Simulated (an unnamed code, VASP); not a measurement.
# AgC in two plane-wave programs, part 2 of 3

Aim: how closely do two programs agree when they are given the same cell, functional and k mesh? The cell is generated by rule, not measured, and may not be a known phase. The cell is taken from a series of runs on this material, whose earlier steps may have relaxed, scaled, displaced or heated it; both programs get it as it stands.

VASP 6.6.1 and the unnamed code.

So far: Starting point; VASP: relaxation of cell and atoms, LDA, pair 1.

## Step 3: unnamed code: relaxation of cell and atoms, LDA, pair 1

Level of this step: the unnamed code beside VASP: Kohn-Sham DFT, plane waves, LDA (unnamed code).

The unnamed code runs on its default PAW (the set named soft_2) files.

The same cell, functional (in two slightly different forms), mesh and smearing now go to the unnamed code, which takes its cutoff from its data sets.

input.yaml

```yaml
crystal:
  lattice:
    - [5.3038651607, -1.6196884672, 0.0]
    - [5.3038651607, 1.6196884672, 0.0]
    - [-0.990388521, 0.0, 5.3883949892]
  atoms:
    - { symbol: Ag, position: [0.8965911753, 0.3531955342, 0.6232096602] }
    - { symbol: Ag, position: [0.1034088247, 0.6468044658, 0.3767903398] }
    - { symbol: Ag, position: [0.3531955342, 0.8965911753, 0.1232096602] }
    - { symbol: Ag, position: [0.6468044658, 0.1034088247, 0.8767903398] }
    - { symbol: C, position: [0.0, 0.5, 0.0] }
    - { symbol: C, position: [0.3121446785, 0.6878553215, 0.75] }
    - { symbol: C, position: [0.5, 0.0, 0.5] }
    - { symbol: C, position: [0.6878553215, 0.3121446785, 0.25] }
kpoints:
  mp_grid: { grid: [10, 10, 6] }
hamiltonian:
  xc: lda
scf:
  occupations: { method: methfessel_paxton, width: 0.15 }
output:
  forces: true
  stress: true
  eigenvalues: true
relax:
  adjacent_minimum: "off"
  f_tol: 0.001
  max_steps: 60
  cell: { stress_tol: 0.01 }
```

On the command line:

```
dft run input.yaml --threads 4 --pin off --max-ram 7168MiB --backend cpu --events-out ev --progress --plain --runs-dir out
```

Numbers of over 12 decimals in the logs are rounded to 6 here.

Output:

```text
Engine: dft, aarch64-unknown-linux-gnu
Pseudopotentials: kind: paw
Pseudopotential: Ag, paw, valence charge 19, recommended cutoff 420 eV (normal), Ag.paw
Pseudopotential: C, paw, valence charge 4, recommended cutoff 420 eV (normal), C.paw
Functional definition: SPW92
  exchange = slater_x
  correlation = pw_c
Crystal: 8 atoms, lattice volume = 92.579 Å³
Basis set: ecut = 420 eV, 1807 PW (Γ)
Bands: 56, of which v1, the nominal top of the filled ones, is band 46 counted from 1 (45 counted from 0)
Symmetry: 4 space group operations
Space group: C2/c (ITA 15), of the structure as read, at distance tolerance 4.5e-5 Å
k-points: 172 of 600
Non-local potential: Ag, projectors of the file, l = 0: 3, l = 1: 2, l = 2: 2, l = 3: 1
Non-local potential: C, projectors of the file, l = 0: 2, l = 1: 2, l = 2: 1
PAW form: soft (Blöchl's): semilocal exchange-correlation on the pseudo side does not see the compensation charge
PAW frozen core: Ag, regenerated for the run's functional, and the local potential with it (the file was generated under x = pbe(κ = 0.804, μ = 0.219515), c = pbe(β = 0.066725))
PAW frozen core: C, regenerated for the run's functional, and the local potential with it (the file was generated under x = pbe(κ = 0.804, μ = 0.219515), c = pbe(β = 0.066725))
PAW one-centre angular grid: Ag, 590 points (default); XC on 64 Gauss nodes
PAW one-centre angular grid: C, 110 points (default); XC on 64 Gauss nodes
Initial density: superposition of atomic densities (neutral atoms: chi_scale 0, normalization atom), corrected by the library's trained network
Initial wavefunctions: pseudopotential atomic-orbital guess
Functional: x = slater, c = lda
SCF iter   1: F=—  HF=-30787.120936 eV  |F-HF|=—  |Δ(HF+E_count)|=         —  Δρ=1.28e-2  dr2=1.19e-1  ethr=1.77e-3  ⟨swp⟩=5.8  Hψ=31265  notcnv=0
preconditioner: auto → Kerker (q_TF=auto, 2.725 Å⁻¹)  [metal: Δε(μ)=0.002 eV  Ē_g=9.498 eV  σ=0.150 eV  W_gap=0.01  n_scr=32 (ndim 8)  ℏωp=29.9 eV  f_vac=0.000  D(μ)=3.47/eV (n_scr^D=28)]
SCF iter   2: F=—  HF=-30787.095734 eV  |F-HF|=—  |Δ(HF+E_count)|=   2.52e-2  S|Δr|=    0.00e0  Δρ=5.20e-3  dr2=1.64e-2  ethr=1.29e-4  ⟨swp⟩=2.0  Hψ=16202  notcnv=0
SCF iter   3: F=—  HF=-30787.091598 eV  |F-HF|=—  |Δ(HF+E_count)|=   4.14e-3  S|Δr|=    0.00e0  Δρ=1.30e-3  dr2=5.82e-4  ethr=1.79e-5  ⟨swp⟩=2.1  Hψ=11986  notcnv=0
SCF iter   4: F=—  HF=-30787.091469 eV  |F-HF|=—  |Δ(HF+E_count)|=   1.29e-4  S|Δr|=    0.00e0  Δρ=1.48e-4  dr2=1.50e-5  ethr=6.32e-7  ⟨swp⟩=2.5  Hψ=15396  notcnv=0
SCF iter   5: F=—  HF=-30787.091463 eV  |F-HF|=—  |Δ(HF+E_count)|=   6.21e-6  S|Δr|=    0.00e0  Δρ=2.66e-5  dr2=5.33e-7  ethr=1.63e-8  ⟨swp⟩=2.7  Hψ=14019  notcnv=0
SCF iter   6: F=-30787.091463 eV  HF=-30787.091463 eV  |F-HF|=6.79e-9  |Δ(HF+E_count)|=   4.50e-8  S|Δr|=    0.00e0  Δρ=5.61e-6  dr2=2.90e-8  ethr=1.09e-10  ⟨swp⟩=8.5  Hψ=35875  notcnv=0
SCF 1 converged in 6 iterations: F = -30787.091463 eV  dr2 = 2.90e-8
  greatest PAW one-centre occupation: 1.003 electrons in one spin orbital (limit 2), on the Ag atom at site 3 (counted from 0), in its partial waves of l = 0
relax step   1: F+E_penalty+E_count = -30787.09146316 eV  Δ(F+E_penalty+E_count) = +0.000e0 eV  max|allowed force component| = 1.140e-3 eV/Å  Δτ_max = 0.0000 Å  P = +0.007 GPa  Ω = 92.579 Å³  (6 SCF iters, dr2 threshold 1.00e-7 eV, accepted)
[...]
relax step   2: F+E_penalty+E_count = -30787.09145740 eV  Δ(F+E_penalty+E_count) = +5.763e-6 eV  max|allowed force component| = 6.303e-4 eV/Å  Δτ_max = 0.0001 Å  P = -0.000 GPa  Ω = 92.583 Å³  energy of the carried Pulay correction = -6.311e-6 eV  (5 SCF iters, dr2 threshold 3.26e-10 eV, accepted)
[...]
relax step   3: F+E_penalty+E_count = -30787.09145810 eV  Δ(F+E_penalty+E_count) = -7.022e-7 eV  max|allowed force component| = 6.300e-4 eV/Å  Δτ_max = 0.0000 Å  P = -0.000 GPa  Ω = 92.583 Å³  stress off target by 4.50e-3 GPa  SCF on the basis re-selected at this cell (its energy is not comparable with the rows above)  (4 SCF iters)
basis re-selected at this cell: Δ(F+E_penalty+E_count) = -7.022e-7 eV, ΔP = +0.000 GPa vs the last step (what re-selecting the basis moved, of the pressure what is left beyond the Pulay correction that the steps carried, after the strain that the cell walked since its last selection, with what the two solves' SCF thresholds leave and, on support functions, any second-order correction that the steps lacked; it is no m [...]
SCF converged after 4 iterations
Stability not checked: this state was not tested for a lower state beside it, because cold or Methfessel-Paxton smearing, or corrected tetrahedra, fill the levels in a way that the test cannot read (fill_not_monotonic; see scf.lower_state_search)
Free energy (F): -30787.091458 eV
Harris-Foulkes:  -30787.091458 eV  (|F-HF|=0.00e0)
Internal energy: -30787.094000 eV  (E = F + TS)
E sigma→0 (E₀):  -30787.092094 eV
Entropy (-TS):   0.002542 eV (0.318 meV/atom)
Fermi energy:    15.758310 eV
--- Per-component energies (eV) ---
  E_band       = -960.017246
  E_kinetic    = 2434.188095
  E_local      = -9520.357366  (includes V_loc(G=0)·N_el)
  E_nonlocal   = 453.587781
  E_hartree    = 4251.576247
  E_xc         = -922.284042
  E_vxc        = -1171.330012  (∫ρ·V_xc dr)
  E_paw        = -15432.809919  (= ΣΔE_a)
  E_vpaw       = -1659.259199  (= ΣTr[D̂ρ^β])
  E_aug_tail   = 0.001077  (compensation charges beyond the density's cutoff)
  E_ewald      = -12054.146432
  E_core_change = 3.150560  (= ΣΔE_core)
  E_smearing   = 0.002542  (= −TS)
  E_closure    = 0.000000  (closes the sum)
  Σ components = -30787.091458   (vs F -30787.091458, Δ=0.00e0)
--- Forces (eV/Å), atoms counted from 1 ---
  atom   1  Ag    -0.00000047     0.00026128    -0.00063004
  atom   2  Ag     0.00000047    -0.00026128     0.00063004
  atom   3  Ag    -0.00000047    -0.00026128    -0.00063004
  atom   4  Ag     0.00000047     0.00026128     0.00063004
  atom   5  C      0.00000000     0.00000000     0.00000000
  atom   6  C      0.00000000     0.00032880     0.00000000
  atom   7  C      0.00000000     0.00000000     0.00000000
  atom   8  C      0.00000000    -0.00032880     0.00000000
  max |Σ_I F_I| component: 5.42e-20 eV/Å
--- Stress (GPa, compression-positive) ---
       -0.004155       0.000000       0.000534
        0.000000       0.004502       0.000000
        0.000534       0.000000      -0.000957
  P = ⅓ Tr σ = -0.0002 GPa (-0.002 kbar)
--- Band table (eV; the first three rows and the last of 172) ---
  k-point 0: bands = [... 42 lower, 13.5370, 16.1169, 16.1292, 16.3752, 16.7280, 16.7955, 16.8294, 16.8710, ... 6 higher]
  k-point 1: bands = [... 42 lower, 14.0267, 15.5345, 16.1492, 16.2238, 16.2921, 16.9185, 17.0393, 17.5609, ... 6 higher]
  k-point 2: bands = [... 42 lower, 14.5924, 14.6973, 15.6847, 16.3598, 16.3734, 17.1753, 17.3794, 17.5300, ... 6 higher]
  k-point 171: bands = [... 42 lower, 14.6380, 14.6380, 15.7669, 15.7669, 16.8075, 16.8075, 17.1182, 17.1182, ... 6 higher]
--- Relaxed structure (2 steps of the walk, 2 accepted, 1 SCFs on fresh bases) ---
  F+E_penalty+E_count = -30787.09145810 eV   max|allowed force component| = 6.300e-4 eV/Å   (the final SCF, on the basis selected at the relaxed cell)
  cell:  # Å, volume = 92.5831 Å³
    - [5.303867, -1.619767, 0.000102535]
    - [5.303867, 1.619767, 0.000102535]
    - [-0.990285, 0, 5.388339]
  atoms:
    - { symbol: Ag, position: [0.896573, 0.353213, 0.623197] }
    - { symbol: Ag, position: [0.103427, 0.646787, 0.376803] }
    - { symbol: Ag, position: [0.353213, 0.896573, 0.123197] }
    - { symbol: Ag, position: [0.646787, 0.103427, 0.876803] }
    - { symbol: C, position: [-9.180778357052548e-18, 0.500000, 0.0] }
    - { symbol: C, position: [0.312129, 0.687871, 0.750000] }
    - { symbol: C, position: [0.500000, 6.938893903907228e-18, 0.5] }
    - { symbol: C, position: [0.687871, 0.312129, 0.25] }
```

Wall time 27 s (4 threads of Arm Neoverse V2, shared host).

## Step 4: Differences

Known differences besides the potentials themselves: the two LDA forms differ slightly; the data sets hold 92 valence electrons in the unnamed code (on its default PAW (the set named soft_2) files) and 60 in VASP; the cutoff is 420 eV in the unnamed code and 600 eV in VASP; VASP's log shows a relativistic correction to its local exchange, the unnamed code's none; the unnamed code adds a Pulay correction to the stress that steers its cell, VASP none. Total energies have different zeros and are not compared.

Compared:

| quantity | unnamed code | VASP | difference |
| --- | --- | --- | --- |
| volume (Å³) | 92.58 | 92.70 | -0.13 % |
| edge a after relaxation, in the typed setting (Å) | 5.546 | 5.548 | -0.04 % |
| edge c after relaxation, in the typed setting (Å) | 5.479 | 5.481 | -0.05 % |

## Step 5: VASP: relaxation of cell and atoms, LDA, pair 2

The relaxed volume is the usual yardstick between codes: in a stiff, nearly cubic crystal its relative difference is about their pressure difference at one cell divided by the bulk modulus.

INCAR

```
SYSTEM = AgC
PREC = Accurate
ENCUT = 600
EDIFF = 1E-07
NELM = 120
ISMEAR = 1
SIGMA = 0.15
LREAL = .FALSE.
ALGO = Normal
GGA = CA
NBANDS = 38
LASPH = .TRUE.
LORBIT = 11
LWAVE = .FALSE.
LCHARG = .FALSE.
ISIF = 3
IBRION = 2
NSW = 80
EDIFFG = -0.005
GGA_COMPAT = .FALSE.
NELMIN = 4
KPAR = 2
```

POSCAR

```
AgC
1.0
    5.3539470000     -1.5397020000      0.0000000000
    5.3539470000      1.5397020000      0.0000000000
   -0.4034690000      0.0000000000      5.6918770000
Ag C
4 4
Direct
    0.6227906544      0.6227906544      0.8391086104
    0.3772093456      0.3772093456      0.1608913896
    0.1232092418      0.1232092418      0.3663961818
    0.8767907582      0.8767907582      0.6336038182
    0.5000000500      0.5000000500      0.5000000878
    0.2789487206      0.2789487206      0.8201233091
    0.0000000000      0.0000000000      0.0000000000
    0.7210512794      0.7210512794      0.1798766909
```

KPOINTS

```
Automatic mesh
0
Gamma
10 10 6
0 0 0
```

The projector-augmented-wave data sets are Ag and C (LDA family, release 64).

On the command line:

```
mpirun -np 2 vasp_std
```

Output:

```text
[... set-up lines as in an earlier step ...]
 entering main loop
       N       E                     dE             d eps       ncg     rms          rms(c)
DAV:   1     0.420649309626E+03    0.42065E+03   -0.33708E+04 13072   0.176E+03
DAV:   2    -0.225038519332E+02   -0.44315E+03   -0.42685E+03 14120   0.377E+02
DAV:   3    -0.468299571040E+02   -0.24326E+02   -0.23357E+02 14960   0.847E+01
DAV:   4    -0.473505647199E+02   -0.52061E+00   -0.51899E+00 14322   0.131E+01
[...]
DAV:  16    -0.383299759334E+02    0.10402E-05   -0.27611E-06 14982   0.915E-03    0.414E-03
DAV:  17    -0.383299757464E+02    0.18704E-06   -0.71483E-07 14480   0.592E-03    0.176E-03
DAV:  18    -0.383299757419E+02    0.44620E-08   -0.11704E-07  6944   0.181E-03
   1 F= -.38329976E+02 E0= -.38329809E+02  d E =-.383300E+02
[... from here on, the cycles between the ionic steps are left out ...]
   2 F= -.38330047E+02 E0= -.38329856E+02  d E =-.713531E-04
   3 F= -.38330082E+02 E0= -.38329900E+02  d E =-.106113E-03
   4 F= -.38330121E+02 E0= -.38329934E+02  d E =-.387898E-04
   5 F= -.38330144E+02 E0= -.38329950E+02  d E =-.625000E-04
   6 F= -.38330166E+02 E0= -.38329962E+02  d E =-.220012E-04
   7 F= -.38330179E+02 E0= -.38329961E+02  d E =-.346675E-04
   8 F= -.38330188E+02 E0= -.38329967E+02  d E =-.930421E-05
 trial-energy change:   -0.000009  1 .order   -0.000009   -0.000019    0.000000
 step:   0.6276(harm=  0.6276)  dis= 0.00053  next Energy=   -38.330188 (dE=-0.947E-05)
 reached required accuracy - stopping structural energy minimisation
```

From OUTCAR (step 5):

```text
  Total        0.0170696     -0.0027873      0.0177863      0.0000000      0.0000000      0.0132161
  in kB        0.2912102     -0.0475522      0.3034382      0.0000000      0.0000000      0.2254688
  external PRESSURE =       0.1823654 kB  Pullay stress =       0.0000000 kB

 POSITION                                       TOTAL-FORCE (eV/Angst)
 -----------------------------------------------------------------------------------
      6.33369      0.00000      4.77034        -0.000369      0.000000     -0.000620
      3.97958      0.00000      0.91848         0.000369     -0.000000      0.000620
      1.17506      0.00000      2.08604        -0.001042     -0.000000     -0.000628
      9.13821      0.00000      3.60278         0.001042     -0.000000      0.000628
      5.15663      0.00000      2.84441        -0.000000     -0.000000      0.000000
      2.65678      0.00000      4.66930        -0.001510     -0.000000      0.000066
     10.71734      0.00000     -0.00046         0.000000     -0.000000      0.000000
      7.65648      0.00000      1.01952         0.001510     -0.000000     -0.000066
 -----------------------------------------------------------------------------------
    total drift:                               -0.000115     -0.000000     -0.000123

  FREE ENERGIE OF THE ION-ELECTRON SYSTEM (eV)
  ---------------------------------------------------
  free  energy   TOTEN  =       -38.3301883266 eV

  energy  without entropy=      -38.3295248825  energy(sigma->0) =      -38.32996718

[... 2 parts as in an earlier step ...]

[... 2 further parts left out ...]
[key lines of the parts left out:]
E-fermi :   8.3439
```

## Step 6: unnamed code: relaxation of cell and atoms, LDA, pair 2

The same cell, functional (in two slightly different forms), mesh and smearing now go to the unnamed code, which takes its cutoff from its data sets.

The cell is taken from a series of runs on this material, whose earlier steps may have relaxed, scaled, displaced or heated it; both programs get it as it stands.

input.yaml, the sections that differ from step 3:

```yaml
crystal:
  lattice:
    - [5.3539470425, -1.5397021105, 0.0]
    - [5.3539470425, 1.5397021105, 0.0]
    - [-0.4034688185, 0.0, 5.6918772579]
  atoms:
    - { symbol: Ag, position: [0.6227906452, 0.6227906452, 0.8391085856] }
    - { symbol: Ag, position: [0.3772093548, 0.3772093548, 0.1608914144] }
    - { symbol: Ag, position: [0.1232092701, 0.1232092701, 0.3663961256] }
    - { symbol: Ag, position: [0.8767907299, 0.8767907299, 0.6336038744] }
    - { symbol: C, position: [0.5, 0.5, 0.5] }
    - { symbol: C, position: [0.2789487481, 0.2789487481, 0.8201232723] }
    - { symbol: C, position: [0.0, 0.0, 0.0] }
    - { symbol: C, position: [0.7210512519, 0.7210512519, 0.1798767277] }
# kpoints, hamiltonian, scf, output, relax: as in step 3
```

On the command line:

```
dft run input.yaml --threads 4 --pin off --max-ram 7168MiB --backend cpu --events-out ev --progress --plain --runs-dir out
```

Output:

```text
[...]
Crystal: 8 atoms, lattice volume = 93.842 Å³
Basis set: ecut = 420 eV, 1821 PW (Γ)
Bands: 56, of which v1, the nominal top of the filled ones, is band 46 counted from 1 (45 counted from 0)
Symmetry: 4 space group operations
[...]
k-points: 172 of 600
[...]
- [-0.403150, 0, 5.691615]
  atoms:
    - { symbol: Ag, position: [0.622793, 0.622793, 0.839101] }
    - { symbol: Ag, position: [0.377207, 0.377207, 0.160899] }
    - { symbol: Ag, position: [0.123208, 0.123208, 0.366393] }
    - { symbol: Ag, position: [0.876792, 0.876792, 0.633607] }
    - { symbol: C, position: [0.5, 0.5, 0.5] }
    - { symbol: C, position: [0.278947, 0.278947, 0.820135] }
    - { symbol: C, position: [0, 0, 0] }
    - { symbol: C, position: [0.721053, 0.721053, 0.179865] }
[key lines of the parts left out:]
SCF converged after 4 iterations
Free energy (F): -30787.260655 eV
Fermi energy:    15.547747 eV
P = ⅓ Tr σ = -0.0001 GPa (-0.001 kbar)
```

It took 27 s on 4 threads of Arm Neoverse V2, shared host.

## Step 7: Differences

What differs besides the data sets and the points named for the pairs above, as far as they apply: the data sets hold 92 valence electrons in the unnamed code (on its default PAW (the set named soft_2) files) and 60 in VASP. Total energies have different zeros and are not compared.

The two programs side by side:

| quantity | unnamed code | VASP | difference |
| --- | --- | --- | --- |
| volume (Å³) | 93.84 | 93.91 | -0.08 % |
| edge a after relaxation, in the typed setting (Å) | 5.571 | 5.576 | -0.08 % |
| edge c after relaxation, in the typed setting (Å) | 5.706 | 5.704 | +0.04 % |

[end of part 2 of 3]

[Lines on the potential files, build, host, timing and source positions are cut from VASP's logs without a mark.]

[Logs are printed without paths, hosts, clocks, repeated set-up lines and the standing remarks that a program may print on its own settings, such as how far it seeks lower states.]

[Hosts, paths, dates, database ids (printed as entryN), source tags and the programs' standing remarks are cut or masked in the printed files.]

[VASP runs that did not converge can be left out without a line of their own.]
